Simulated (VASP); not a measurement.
# From one sheet to two: 1T-ZrSe2 monolayer, part 2 of 5

Aim: relax 1T-ZrSe2 monolayer, place its levels against the vacuum, then find how two sheets stack and bind.

VASP 6.6.1, plane waves and PAW; the level of theory is named at each step.

So far. Step 2 (Relaxing the monolayer): The run ended after 6 ionic steps, 0.072 eV below its first step, once forces and stress met EDIFFG = -0.015. Step 3 (A second relaxation): The start already met the threshold, so nothing moved.

## 4. Potential and states of the slab

Level of this step: PBE with D3(BJ); plane waves and PAW (Zr_sv, Se) (VASP).

A static run writes the electrostatic potential without exchange and correlation (LVHAR), which is flat in the vacuum and gives the level to count from. The dipole correction cancels the field that unlike faces would set up across the vacuum.

Contents of INCAR:

```
SYSTEM = ZrSe2
PREC = Normal
ENCUT = 350
EDIFF = 1E-06
NELM = 120
ISMEAR = 0
SIGMA = 0.03
LREAL = .FALSE.
ALGO = Fast
GGA = PE
IVDW = 12
NBANDS = 18
LASPH = .TRUE.
LORBIT = 11
LWAVE = .FALSE.
LCHARG = .TRUE.
IDIPOL = 3
LDIPOL = .TRUE.
DIPOL = 0.5 0.5 0.5
LVHAR = .TRUE.
LVACPOTAV = .TRUE.
NEDOS = 1500
LELF = .TRUE.
```

Contents of POSCAR:

```
ZrSe2
1.0
    3.7511859214      0.0000000000      0.0000000000
   -1.8755929607      3.2486223022      0.0000000000
    0.0000000000      0.0000000000     22.0000000000
Zr Se
1 2
Direct
    0.0000000000      0.0000000000      0.5000000000
    0.3333333333      0.6666666667      0.4274063467
    0.6666666667      0.3333333333      0.5725936533
```

Contents of KPOINTS:

```
Automatic mesh
0
Gamma
9 9 1
0 0 0
```

Contents of KPOINTS_OPT:

```
Line mode
14
Line-mode
Reciprocal
  0.00000000   0.00000000   0.00000000 GAMMA
  0.50000000   0.00000000   0.00000000 M

  0.50000000   0.00000000   0.00000000 M
  0.33333333   0.33333333   0.00000000 K

  0.33333333   0.33333333   0.00000000 K
  0.00000000   0.00000000   0.00000000 GAMMA
```

The projector-augmented-wave data sets are Zr_sv and Se (PBE family, release 64).

Run with:

```
mpirun -np 4 vasp_std
```

What it wrote:

```text
[banner, memory and clock lines left out]
running    4 mpi-ranks, on    1 nodes
 distrk:  each k-point on    4 cores,    1 groups
 distr:  one band on    1 cores,    4 groups

 POSCAR found type information on POSCAR ZrSe
 POSCAR found :  2 types and       3 ions
 LDA part: xc-table for (Slater+PW92), standard interpolation
|                                                                             |
|           W    W    AA    RRRRR   N    N  II  N    N   GGGG   !!!           |
|           W    W   A  A   R    R  NN   N  II  NN   N  G    G  !!!           |
|           W    W  A    A  R    R  N N  N  II  N N  N  G       !!!           |
|           W WW W  AAAAAA  RRRRR   N  N N  II  N  N N  G  GGG   !            |
|           WW  WW  A    A  R   R   N   NN  II  N   NN  G    G                |
|           W    W  A    A  R    R  N    N  II  N    N   GGGG   !!!           |
|                                                                             |
|     The number of bands has been changed from the values supplied in        |
|     The orbitals not found in the WAVECAR file will be initialized with     |
|     random numbers, which is usually adequate. For correlated               |
|     calculations, however, you should redo the groundstate calculation.     |
|     I found NBANDS = 18. Now, NBANDS = 20.                                  |
|                                                                             |

 POSCAR, INCAR and KPOINTS ok, starting setup
 FFT: planning ... GRIDC
 FFT: planning ... GRID_SOFT
 FFT: planning ... GRID
 WAVECAR not read
 entering main loop
       N       E                     dE             d eps       ncg     rms          rms(c)
DAV:   1     0.148020523825E+03    0.14802E+03   -0.85912E+03   576   0.670E+02
DAV:   2    -0.385379258319E+01   -0.15187E+03   -0.14872E+03   628   0.187E+02
DAV:   3    -0.203934415614E+02   -0.16540E+02   -0.16436E+02   852   0.555E+01
DAV:   4    -0.211763319451E+02   -0.78289E+00   -0.78058E+00   676   0.905E+00
DAV:   5    -0.211980209192E+02   -0.21689E-01   -0.21682E-01   712   0.160E+00    0.132E+01
RMM:   6    -0.196344064446E+02    0.15636E+01   -0.26696E+00   572   0.798E+00    0.545E+00
RMM:   7    -0.195763061453E+02    0.58100E-01   -0.64574E-01   650   0.344E+00    0.194E+00
RMM:   8    -0.195771129082E+02   -0.80676E-03   -0.15856E-01   705   0.176E+00    0.390E-01
RMM:   9    -0.195803198067E+02   -0.32069E-02   -0.56455E-02   719   0.930E-01    0.419E-01
RMM:  10    -0.195771631704E+02    0.31566E-02   -0.17455E-02   671   0.681E-01    0.172E-01
RMM:  11    -0.195773298552E+02   -0.16668E-03   -0.84500E-03   742   0.433E-01    0.175E-01
RMM:  12    -0.195774673097E+02   -0.13745E-03   -0.30134E-03   747   0.260E-01    0.336E-02
WARNING in EDDRMM: call to ZHEGV failed, returncode =   8  4      4
RMM:  13    -0.195777235708E+02   -0.25626E-03   -0.12978E-03   792   0.155E-01    0.212E-02
RMM:  14    -0.195781632216E+02   -0.43965E-03   -0.52889E-04   792   0.876E-02    0.161E-02
RMM:  15    -0.195783299711E+02   -0.16675E-03   -0.26064E-04   778   0.593E-02    0.143E-02
RMM:  16    -0.195784309503E+02   -0.10098E-03   -0.10803E-04   789   0.415E-02    0.109E-02
RMM:  17    -0.195784870073E+02   -0.56057E-04   -0.59670E-05   772   0.286E-02    0.809E-03
WARNING in EDDRMM: call to ZHEGV failed, returncode =   6  3      3
RMM:  18    -0.195785118522E+02   -0.24845E-04   -0.26205E-05   699   0.183E-02    0.528E-03
RMM:  19    -0.195785199047E+02   -0.80526E-05   -0.12698E-05   642   0.124E-02    0.447E-03
RMM:  20    -0.195785242381E+02   -0.43333E-05   -0.52032E-06   585   0.984E-03    0.786E-04
RMM:  21    -0.195785249352E+02   -0.69712E-06   -0.25684E-06   501   0.671E-03
|                                                                             |
|           W    W    AA    RRRRR   N    N  II  N    N   GGGG   !!!           |
|           W    W   A  A   R    R  NN   N  II  NN   N  G    G  !!!           |
|           W    W  A    A  R    R  N N  N  II  N N  N  G       !!!           |
|           W WW W  AAAAAA  RRRRR   N  N N  II  N  N N  G  GGG   !            |
|           WW  WW  A    A  R   R   N   NN  II  N   NN  G    G                |
|           W    W  A    A  R    R  N    N  II  N    N   GGGG   !!!           |
|                                                                             |
|     Did not find any points to average over, which means that no vacuum     |
|     field-free region was found. Please increase the size of  your cell     |
|     in the dimension of the dipole correction to obtain accurate            |
|     workfunction values.                                                    |
|                                                                             |

   1 F= -.20398945E+02 E0= -.20398945E+02  d E =-.852624E-14
 Start KPOINTS_OPT (optional k-point list driver)
k-point batch [1-12\42]
       N       E                     dE             ncg
DAV:   1    -0.321868103248E+04   -0.58845E+04      640
DAV:   2    -0.466986959173E+04   -0.14512E+04      652
DAV:   3    -0.484469128634E+04   -0.17482E+03      848
DAV:   4    -0.484759039324E+04   -0.28991E+01      672
DAV:   5    -0.484767843338E+04   -0.88040E-01      732
DAV:   6    -0.484767931595E+04   -0.88257E-03      680
DAV:   7    -0.484767933958E+04   -0.23637E-04      736
DAV:   8    -0.484767933991E+04   -0.32365E-06      616
[...]
k-point batch [37-42\42]
       N       E                     dE             ncg
DAV:   1     0.162632634871E+04   -0.17997E+04      280
DAV:   2     0.692557043632E+03   -0.93377E+03      356
DAV:   3     0.592546209228E+03   -0.10001E+03      388
DAV:   4     0.589899642076E+03   -0.26466E+01      356
DAV:   5     0.589802365172E+03   -0.97277E-01      356
DAV:   6     0.589801577006E+03   -0.78817E-03      356
DAV:   7     0.589801554829E+03   -0.22176E-04      356
DAV:   8     0.589801554541E+03   -0.28883E-06      316
```

Wall time 31 s (4 MPI ranks of Intel Xeon Platinum 8259CL at 2.50GHz (Skylake/Cascade Lake), shared host); peak memory 0.61 GiB; 1.8 min of CPU time.

OUTCAR, selected parts (step 4):

```text
The static configuration has the point symmetry D_3d.

 Found     12 irreducible k-points:

   k-points           NKPTS =     12   k-points in BZ     NKDIM =     12   number of bands    NBANDS=     20

   NELECT =      24.0000    total number of electrons

 E-fermi :  -2.5472

 k-point     1 :       0.0000    0.0000    0.0000
  band No.  band energies     occupation
    ...
      8      -5.2025      2.00000
      9      -5.2025      2.00000
     10      -3.9622      2.00000
     11      -2.6960      2.00000
     12      -2.6960      2.00000
     13      -1.6037      0.00000
     14      -1.6037      0.00000
     15      -1.0951      0.00000
     16       1.7676      0.00000
     17       1.7682      0.00000
    ...

 k-point     2 :       0.1111    0.0000    0.0000
  band No.  band energies     occupation
    ...
      8      -5.5605      2.00000
      9      -5.1451      2.00000
     10      -3.6552      2.00000
     11      -3.6362      2.00000
     12      -3.1057      2.00000
     13      -1.5602      0.00000
     14      -1.1553      0.00000
     15      -0.8143      0.00000
     16       1.1333      0.00000
     17       1.6894      0.00000
    ...

 Edisp (eV)   -0.82042

  Total      -0.00494    -0.00494    -0.11736    -0.00000     0.00000     0.00000
  in kB      -0.02951    -0.02951    -0.70135    -0.00000     0.00000     0.00000
  external pressure =       -0.25 kB  Pullay stress =        0.00 kB

 POSITION                                       TOTAL-FORCE (eV/Angst)
 -----------------------------------------------------------------------------------
      0.00000      0.00000     11.00000         0.000000      0.000000      0.000000
     -0.00000      2.16575      9.40294         0.000000     -0.000000     -0.003128
      1.87559      1.08287     12.59706        -0.000000      0.000000      0.003128
 -----------------------------------------------------------------------------------
    total drift:                                0.000000      0.000000      0.000000

  FREE ENERGIE OF THE ION-ELECTRON SYSTEM (eV)
  ---------------------------------------------------
  free  energy   TOTEN  =       -20.3989451052 eV

  energy  without entropy=      -20.3989451052  energy(sigma->0) =      -20.39894511

 vacuum level on the upper side and lower side of the slab         2.811         2.811

 total charge
# of ion       s       p       d       tot
------------------------------------------
    1        2.168   6.010   1.460   9.638
    2        1.463   2.402   0.027   3.891
    3        1.463   2.402   0.027   3.891
--------------------------------------------------
tot          5.094  10.813   1.514  17.421

[... 10 parts as in an earlier step ...]

[... 3 further parts left out ...]
```

Numbers from this step:

```yaml
electronic_cycles: 21
least_gap_on_mesh_and_path: 0.3601 eV
least_direct_gap_on_mesh_and_path: 1.092 eV
vacuum_levels: 2.811, 2.811 eV
ionisation_potentials_of_the_upper_and_lower_face: 5.507, 5.507 eV
electron_affinities_of_the_upper_and_lower_face: 5.147, 5.147 eV
```

Electronic bands along the path, in eV, zero at the valence-band top; v1 is the highest filled band, c1 the lowest empty one:

```tsv
point	v4	v3	v2	v1	c1	c2	c3	c4
Γ	-2.51	-1.27	0.00	0.00	1.09	1.09	1.60	4.46
0.46 of the way	-2.42	-2.35	-0.92	-0.85	0.83	2.15	2.35	3.59
M	-2.67	-2.49	-1.59	-1.06	0.36	2.65	3.05	4.75
0.54 of the way	-2.59	-2.44	-2.21	-1.68	1.26	2.59	2.70	4.11
K	-3.51	-2.21	-2.21	-2.08	1.90	2.40	2.40	4.42
0.46 of the way	-2.92	-2.17	-1.93	-0.99	1.39	1.77	2.84	3.69
Γ	-2.51	-1.27	0.00	0.00	1.09	1.09	1.60	4.46
```

Of the projections kept (Zr, Se), the largest for each band there; the rest of the weight can lie on other orbitals:

```tsv
point	v4	v3	v2	v1	c1	c2	c3	c4
Γ	Se 0.52	Se 0.99	Se 0.98	Se 0.98	Zr 0.95	Zr 0.95	Zr 0.83	Zr 0.56
M	Se 0.63	Se 0.58	Se 0.95	Se 0.95	Zr 0.79	Zr 0.99	Zr 0.95	Zr 0.67
K	Se 0.75	Se 0.72	Se 0.72	Se 0.92	Zr 0.94	Zr 0.80	Zr 0.80	Zr 0.79
Γ	Se 0.52	Se 0.99	Se 0.98	Se 0.98	Zr 0.95	Zr 0.95	Zr 0.83	Zr 0.56
```

Zero at the Fermi level. Planar average of the electrostatic potential against height:

```tsv
height (Å)	planar average of the electrostatic potential (eV)
0	5.36
1	5.36
2	5.36
3	5.36
4	5.36
5	5.36
6	5.36
7	5.33
8	4.74
9	-4.70
10	-6.12
11	-13.6
12	-6.12
13	-4.70
14	4.74
15	5.33
16	5.36
17	5.36
18	5.36
19	5.36
20	5.36
21	5.36
```

Density of states in the PAW spheres, an atom over height of the layer and energy from the Fermi level.

Ten even steps from '0' (0.00 states/eV) to '9' (1.11 states/eV), each cell a mean:
```
030
000
000
101
727
626
414
666
999
333
757
434
222
000
000
000
000
000
000
000
000
000
```
Columns: height of the layer (Å) from 9.4 to 12.6; rows upwards: energy from the Fermi level (eV) from -7.9 to 0.5.

Valence density in the ca plane at fractional y = 0.000, with atoms of Zr within 0.2 Å of it. It is the smooth field of the valence electrons, not physical close to the nuclei.

Values in e/Å³, 6 rows by 16 columns, each cell a mean:
```
0.0 0.0 0.0 0.0 0.0 0.0 0.0 0.2 2.8 2.0 0.1 0.0 0.0 0.0 0.0 0.0
0.0 0.0 0.0 0.0 0.0 0.0 0.1 0.2 0.5 0.4 0.2 0.1 0.0 0.0 0.0 0.0
0.0 0.0 0.0 0.0 0.0 0.0 0.2 0.3 0.2 0.2 0.3 0.1 0.0 0.0 0.0 0.0
0.0 0.0 0.0 0.0 0.0 0.0 0.1 0.3 0.2 0.2 0.3 0.1 0.0 0.0 0.0 0.0
0.0 0.0 0.0 0.0 0.0 0.0 0.1 0.2 0.9 0.7 0.2 0.0 0.0 0.0 0.0 0.0
0.0 0.0 0.0 0.0 0.0 0.0 0.0 0.2 3.5 2.5 0.1 0.0 0.0 0.0 0.0 0.0
```
Columns run along c (16.0 Å, from fractional 0.10 to 0.83 of the cell), rows up along a (3.8 Å). Atoms in or near the plane, at fractional coordinates: Zr at (0.50, 0.00).

ELF in the ca plane at fractional y = 0.000, with atoms of Zr within 0.2 Å of it. It is the smooth field of the valence electrons, not physical close to the nuclei.

Ten even steps from '0' (0.00) to '9' (0.80), each cell a mean:
```
00000000000000000001115999830110000000000000
00000000000000000123323798523331000000000000
00000000000000001357763233247765210000000000
00000000002000014689996312479997531000000000
00000000000000025799998523699998641000000000
00000000000000024799997422689998631000200000
00000000000000012578874211368886420000000000
00000000000000001235532466324543100000000000
00000000000000000012114999721210000000000000
00000000000000000000016989930000000000000000
```
Columns run along c (16.0 Å, from fractional 0.10 to 0.83 of the cell), rows up along a (3.8 Å). Atoms in or near the plane, at fractional coordinates: Zr at (0.50, 0.00).

The map of layer states is cut here 0.5 eV above the Fermi level, so it leaves out the states above that.

The vacuum level lies 5.51 eV above the highest filled level at the upper face; both faces agree, as the slab has next to no dipole.

The program found no field-free point at its default tolerance, but its printed level agrees with the flat part of the planar average.

## 5. The slab in a field, field -0.1

A field across the slab, with the atoms held, gives the electronic response: the dipole changes linearly with the field, and the energy has a linear term from the slab's own dipole and a quadratic one from its polarisability.

Changes to INCAR since step 4:

```diff
@@ -15,3 +15,4 @@
 LWAVE = .FALSE.
-LCHARG = .TRUE.
+LCHARG = .FALSE.
+KPAR = 4
 IDIPOL = 3
@@ -19,5 +20,2 @@
 DIPOL = 0.5 0.5 0.5
-LVHAR = .TRUE.
-LVACPOTAV = .TRUE.
-NEDOS = 1500
-LELF = .TRUE.
+EFIELD = -0.1
```

POSCAR is that of step 4.

KPOINTS is that of step 4.

Run with:

```
mpirun -np 4 vasp_std
```

What it wrote:

```text
[... set-up lines as in an earlier step ...]
 entering main loop
       N       E                     dE             d eps       ncg     rms          rms(c)
DAV:   1     0.111755408008E+03    0.11176E+03   -0.92448E+03   592   0.743E+02
DAV:   2    -0.757403211055E+01   -0.11933E+03   -0.11742E+03   588   0.186E+02
DAV:   3    -0.209900716148E+02   -0.13416E+02   -0.13347E+02   828   0.507E+01
DAV:   4    -0.212000761531E+02   -0.21000E+00   -0.20955E+00   600   0.742E+00
DAV:   5    -0.212088724232E+02   -0.87963E-02   -0.87939E-02   708   0.113E+00    0.132E+01
RMM:   6    -0.196104446824E+02    0.15984E+01   -0.32089E+00   508   0.928E+00    0.544E+00
RMM:   7    -0.195821123743E+02    0.28332E-01   -0.97914E-01   592   0.441E+00    0.188E+00
RMM:   8    -0.195820140439E+02    0.98330E-04   -0.23137E-01   642   0.246E+00    0.525E-01
RMM:   9    -0.195831597623E+02   -0.11457E-02   -0.12815E-01   672   0.155E+00    0.601E-01
RMM:  10    -0.195771687086E+02    0.59911E-02   -0.35006E-02   644   0.107E+00    0.190E-01
RMM:  11    -0.195787612486E+02   -0.15925E-02   -0.19475E-02   714   0.622E-01    0.283E-01
RMM:  12    -0.195788094514E+02   -0.48203E-04   -0.71799E-03   700   0.428E-01    0.484E-02
RMM:  13    -0.195793075888E+02   -0.49814E-03   -0.39777E-03   763   0.255E-01    0.250E-02
RMM:  14    -0.195798090725E+02   -0.50148E-03   -0.12399E-03   758   0.173E-01    0.641E-02
RMM:  15    -0.195799880854E+02   -0.17901E-03   -0.72229E-04   749   0.105E-01    0.194E-02
RMM:  16    -0.195801470535E+02   -0.15897E-03   -0.39288E-04   737   0.769E-02    0.107E-02
RMM:  17    -0.195802313402E+02   -0.84287E-04   -0.15585E-04   742   0.481E-02    0.667E-03
RMM:  18    -0.195802565948E+02   -0.25255E-04   -0.66486E-05   714   0.312E-02    0.518E-03
RMM:  19    -0.195802810803E+02   -0.24485E-04   -0.30173E-05   656   0.209E-02    0.829E-03
RMM:  20    -0.195802954113E+02   -0.14331E-04   -0.12638E-05   621   0.166E-02    0.381E-03
RMM:  21    -0.195802994658E+02   -0.40546E-05   -0.59246E-06   524   0.111E-02    0.283E-03
RMM:  22    -0.195803007758E+02   -0.13100E-05   -0.36309E-06   482   0.878E-03    0.164E-03
RMM:  23    -0.195803012324E+02   -0.45656E-06   -0.16551E-06   443   0.730E-03
   1 F= -.20400721E+02 E0= -.20400721E+02  d E =-.267973E-14
```

Run time: 20 s. Hardware: 4 MPI ranks; peak memory 0.79 GiB.

From OUTCAR (step 5):

```text
   NELECT =      24.0000    total number of electrons

 dipolmoment           0.000000      0.000000     -0.035494 electrons x Angstroem

 E-fermi :  -2.5441

 k-point     1 :       0.0000    0.0000    0.0000
  band No.  band energies     occupation
    ...
      8      -5.2029      2.00000
      9      -5.2029      2.00000
     10      -3.9626      2.00000
     11      -2.6964      2.00000
     12      -2.6964      2.00000
     13      -1.6041      0.00000
     14      -1.6041      0.00000
     15      -1.0957      0.00000
     16       1.7443      0.00000
     17       2.3446      0.00000
    ...

 Edisp (eV)   -0.82042

  Total      -0.00394    -0.00394    -0.11958    -0.00000     0.00000    -0.00000
  in kB      -0.02355    -0.02355    -0.71464    -0.00000     0.00000    -0.00000
  external pressure =       -0.25 kB  Pullay stress =        0.00 kB

 POSITION                                       TOTAL-FORCE (eV/Angst)
 -----------------------------------------------------------------------------------
      0.00000      0.00000     11.00000         0.000000     -0.000000      0.032081
     -0.00000      2.16575      9.40294        -0.000000      0.000000     -0.019636
      1.87559      1.08287     12.59706         0.000000     -0.000000     -0.012445
 -----------------------------------------------------------------------------------
    total drift:                                0.000000     -0.000000     -0.000482

  FREE ENERGIE OF THE ION-ELECTRON SYSTEM (eV)
  ---------------------------------------------------
  free  energy   TOTEN  =       -20.4007214025 eV

  energy  without entropy=      -20.4007214025  energy(sigma->0) =      -20.40072140

 vacuum level on the upper side and lower side of the slab         3.471         1.888

[... 8 parts as in an earlier step ...]

[... 9 further parts left out ...]
```

Numbers from this step:

```
electronic cycles : 23
Fermi energy      : -2.544 eV
dipole moment     : 0, 0, -0.03549 e·Å
```

VASP counts the dipole in electrons times Å, so a positive number points the physical dipole along −c. A positive EFIELD is likewise a physical field along −c.

Energy at zero smearing: -20.40072 eV.

## 6. The slab in a field, field 0.1

Changes to INCAR since step 5:

```diff
@@ -20,2 +20,2 @@
 DIPOL = 0.5 0.5 0.5
-EFIELD = -0.1
+EFIELD = 0.1
```

POSCAR is that of step 5.

KPOINTS is that of step 5.

Run with:

```
mpirun -np 4 vasp_std
```

What it wrote:

```text
[... set-up lines as in an earlier step ...]
 entering main loop
       N       E                     dE             d eps       ncg     rms          rms(c)
DAV:   1     0.111895377842E+03    0.11190E+03   -0.92456E+03   592   0.743E+02
DAV:   2    -0.790446233899E+01   -0.11980E+03   -0.11792E+03   580   0.186E+02
DAV:   3    -0.209895119944E+02   -0.13085E+02   -0.13022E+02   812   0.508E+01
DAV:   4    -0.212001246407E+02   -0.21061E+00   -0.21014E+00   596   0.737E+00
[...]
RMM:  20    -0.195802960187E+02   -0.10406E-04   -0.12343E-05   618   0.158E-02    0.339E-03
RMM:  21    -0.195802998633E+02   -0.38445E-05   -0.56183E-06   524   0.110E-02    0.267E-03
RMM:  22    -0.195803007854E+02   -0.92209E-06   -0.35340E-06   505   0.901E-03
   1 F= -.20400721E+02 E0= -.20400721E+02  d E =-.575541E-14
```

Run time: 21 s. Hardware: 4 MPI ranks; peak memory 0.79 GiB; 73 s of CPU time.

Parts of OUTCAR (step 6):

```text
 Edisp (eV)   -0.82042

  Total      -0.00470    -0.00470    -0.12056    -0.00000    -0.00000     0.00000
  in kB      -0.02809    -0.02809    -0.72050    -0.00000    -0.00000     0.00000
  external pressure =       -0.26 kB  Pullay stress =        0.00 kB

 POSITION                                       TOTAL-FORCE (eV/Angst)
 -----------------------------------------------------------------------------------
      0.00000      0.00000     11.00000         0.000000      0.000000     -0.031962
     -0.00000      2.16575      9.40294         0.000000      0.000000      0.012295
      1.87559      1.08287     12.59706        -0.000000     -0.000000      0.019667
 -----------------------------------------------------------------------------------
    total drift:                               -0.000000      0.000000      0.000635

  FREE ENERGIE OF THE ION-ELECTRON SYSTEM (eV)
  ---------------------------------------------------
  free  energy   TOTEN  =       -20.4007209554 eV

  energy  without entropy=      -20.4007209554  energy(sigma->0) =      -20.40072096

[... 2 parts as in an earlier step ...]

[... 1 further part left out ...]
[key lines of the parts left out:]
E-fermi :  -2.5464
```

This step gave:

```yaml
electronic_cycles: 22
fermi_energy: -2.546 eV
dipole_moment: 0, 0, 0.03548 e·Å
```

Energy at zero smearing: -20.40072 eV.

[end of part 2 of 5]

[Lines on the potential files, build, host, timing and source positions are cut from VASP's logs without a mark.]

[Logs are printed without paths, hosts, clocks, repeated set-up lines and the standing remarks that a program may print on its own settings, such as how far it seeks lower states.]

[Hosts, paths, dates, database ids (printed as entryN), source tags and the programs' standing remarks are cut or masked in the printed files.]

[Runs that stopped without an error message from VASP are left out.]

[In band tables of VASP the shares of atoms and orbitals are scaled to a sum of 1 inside the atoms' spheres.]
